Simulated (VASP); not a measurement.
Method: r2SCAN meta-GGA, VASP's PBE PAW potentials (set 64) (plane waves; VASP).

A VASP calculation is set up with these files.

File POSCAR:
```
Be
1.0
  1.1330129472  -1.9624358211   0.0000000000
  1.1330129472   1.9624358211   0.0000000000
  0.0000000000   0.0000000000   3.5615907637
Be
2
Direct
  0.3333330000   0.6666670000   0.2500000000
  0.6666670000   0.3333330000   0.7500000000
```

KPOINTS:
```
Automatic mesh
0
Gamma
17 17 9
0 0 0
```

INCAR:
```
! general
SYSTEM =Be
PREC   =Accurate
ENCUT  =520
LREAL  =F
LASPH  =T

! electronic loop
EDIFF  =1E-6
NELM   =100
ALGO   =Normal
LMIXTAU=T

! smearing
ISMEAR =1
SIGMA  =0.1

! functional
METAGGA=R2SCAN

! ions
IBRION =2
NSW    =60
ISIF   =3
EDIFFG =-0.01

! output
LWAVE  =F
LCHARG =F
```

POTCAR, in this order: Be (PBE.64 set). Program: vasp_std.

The resulting files:

**OSZICAR**
```
       N       E                     dE             d eps       ncg     rms          rms(c)
DAV:   1    -0.384363429273E+01   -0.38436E+01   -0.18791E+03  1980   0.573E+02
DAV:   2    -0.893049213339E+01   -0.50869E+01   -0.49158E+01  3054   0.656E+01
DAV:   3    -0.895890281890E+01   -0.28411E-01   -0.28410E-01  2634   0.460E+00
DAV:   4    -0.895892149529E+01   -0.18676E-04   -0.18676E-04  2886   0.121E-01
DAV:   5    -0.895892150851E+01   -0.13217E-07   -0.13873E-07  2598   0.177E-03    0.130E+00
DAV:   6    -0.867703123259E+01    0.28189E+00   -0.95821E-02  2148   0.298E+00    0.761E-01
DAV:   7    -0.865609292809E+01    0.20938E-01   -0.15170E-02  2136   0.127E+00    0.130E-01
DAV:   8    -0.867770120475E+01   -0.21608E-01   -0.86167E-03  2262   0.913E-01    0.119E-02
DAV:   9    -0.867638868635E+01    0.13125E-02   -0.21186E-04  2598   0.159E-01    0.114E-02
DAV:  10    -0.867612282759E+01    0.26586E-03   -0.21728E-05  2388   0.492E-02    0.658E-03
DAV:  11    -0.867610055800E+01    0.22270E-04   -0.93885E-06  2568   0.236E-02    0.179E-03
DAV:  12    -0.867610203889E+01   -0.14809E-05   -0.29031E-06  2190   0.204E-02    0.189E-04
DAV:  13    -0.867610323407E+01   -0.11952E-05   -0.99774E-09  1254   0.111E-03    0.819E-05
DAV:  14    -0.867610259852E+01    0.63555E-06   -0.90345E-09  1158   0.703E-04
   1 F= -.86761026E+01 E0= -.86762061E+01  d E =-.867610E+01
```

**OUTCAR**
```
------------------------ aborting loop because EDIFF is reached ----------------------------------------
  FORCE on cell =-STRESS in cart. coord.  units (eV):
  Direction    XX          YY          ZZ          XY          YZ          ZX
  --------------------------------------------------------------------------------------
  Total        0.0139757      0.0139757     -0.0087459      0.0000000     -0.0000000      0.0000000
  in kB        1.4137771      1.4137768     -0.8847288      0.0000000     -0.0000000      0.0000000
  external PRESSURE =       0.6476084 kB  Pullay stress =       0.0000000 kB
  volume of cell :       15.84
      direct lattice vectors                 reciprocal lattice vectors
     1.133012947 -1.962435821  0.000000000     0.441301224 -0.254785402  0.000000000
     1.133012947  1.962435821  0.000000000     0.441301224  0.254785402  0.000000000
     0.000000000  0.000000000  3.561590764     0.000000000  0.000000000  0.280773415
 POSITION                                       TOTAL-FORCE (eV/Angst)
 -----------------------------------------------------------------------------------
      1.13301      0.65415      0.89040         0.000000     -0.000000      0.000000
      1.13301     -0.65415      2.67119        -0.000000      0.000000      0.000000
 -----------------------------------------------------------------------------------
    total drift:                                0.000000     -0.000003      0.000004
  FREE ENERGIE OF THE ION-ELECTRON SYSTEM (eV)
  ---------------------------------------------------
  free  energy   TOTEN  =        -8.6761025985 eV

  energy  without entropy=       -8.6764132420  energy(sigma->0) =       -8.67620615

 reached required accuracy - stopping structural energy minimisation
```
(Selected blocks of OUTCAR.)

### OUTCAR
```
 val. band max:        7.0022572819   @ k =   0.2941   0.2941   0.0000

 cond. band min:       7.0792410364   @ k =   0.2941   0.2353   0.0000


 Fermi energy:         7.0163850078

 k-point     1 :       0.0000    0.0000    0.0000
  band No.  band energies     occupation
      1      -5.1161      2.00000
      2       2.3874      2.00000
      3       8.2036     -0.00000
      4      24.3888      0.00000
      5      24.3889      0.00000
      6      27.4287      0.00000

 k-point     2 :       0.0588   -0.0000    0.0000
  band No.  band energies     occupation
      1      -5.0087      2.00000
      2       2.5259      2.00000
      3       8.2398     -0.00000
      4      23.4531      0.00000
      5      23.6991      0.00000
      6      27.4395      0.00000

 k-point     3 :       0.1176   -0.0000    0.0000
  band No.  band energies     occupation
      1      -4.6865      2.00000
      2       2.9409      2.00000
      3       8.3405     -0.00000
      4      21.2599      0.00000
      5      22.3854      0.00000
      6      27.3803      0.00000

 k-point     4 :       0.1765   -0.0000    0.0000
  band No.  band energies     occupation
      1      -4.1493      2.00000
      2       3.6310      2.00000
      3       8.4703     -0.00000
      4      18.6715      0.00000
      5      21.0417      0.00000
      6      26.9863      0.00000

 k-point     5 :       0.2353   -0.0000    0.0000
  band No.  band energies     occupation
      1      -3.3974      2.00000
      2       4.5934      2.00000
      3       8.5224     -0.00000
      4      16.2287      0.00000
      5      19.8406      0.00000
      6      24.8005      0.00000

 k-point     6 :       0.2941    0.0000    0.0000
  band No.  band energies     occupation
      1      -2.4337      2.00000
      2       5.8222      2.00000
      3       8.2210     -0.00000
      4      14.4003      0.00000
      5      18.8449      0.00000
      6      21.9822      0.00000
...
```

The compound is Be in the hcp structure. It was relaxed first. The start is the result of an earlier pass.
